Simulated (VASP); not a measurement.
```yaml
crystal:
  lattice:
    - [3.79355, 0.00000, 0.00000]
    - [0.00000, 3.79355, 0.00000]
    - [0.00000, 0.00000, 3.79355]
  atoms:
    - { symbol: Cu, position: [0.00000, 0.00000, 0.50000] }
    - { symbol: Cu, position: [0.50000, 0.00000, 0.00000] }
    - { symbol: Cu, position: [0.00000, 0.50000, 0.00000] }
    - { symbol: N, position: [0.00000, 0.00000, 0.00000] }
```

The numbers are results of r2SCAN meta-GGA, VASP's PBE PAW potentials (set 64) (plane waves; VASP), not measurements. Run with 520 eV cut-off, 7×7×7 Γ-centred mesh, tetrahedra with Blöchl corrections, potentials Cu N.

Give the energies of bands 9 to 22 at the high-symmetry points, in eV from the valence-band maximum.

```
band      Γ      X      M      R
----  -----  -----  -----  -----
9     -3.62  -3.42  -3.14  -3.10
10    -3.62  -3.00  -3.09  -3.10
11    -2.57  -2.64  -3.03  -3.10
12    -2.57  -2.62  -3.03  -2.30
13    -2.50  -2.58  -2.60  -2.30
14    -2.50  -2.49  -2.57  -2.00
15    -2.50  -2.49  -2.44  -2.00
16    -1.97  -2.30  -2.28  -2.00
17    -1.97  -1.97  -1.14   0.00
18    -1.97  -1.51  -1.14   0.00
19    -1.90  -1.51  -0.74   0.00
20     1.19   1.85   0.27   0.96
21     5.72   3.56   4.01   0.96
22     5.72   7.37   5.18   0.96
```

The gap is indirect, 0.27 eV, from the valence maximum at R to the conduction minimum at M.

The structure comes from a computed database's Cu3N entry (Pm-3m); how it stands against other phases isn't given here. It was relaxed first.
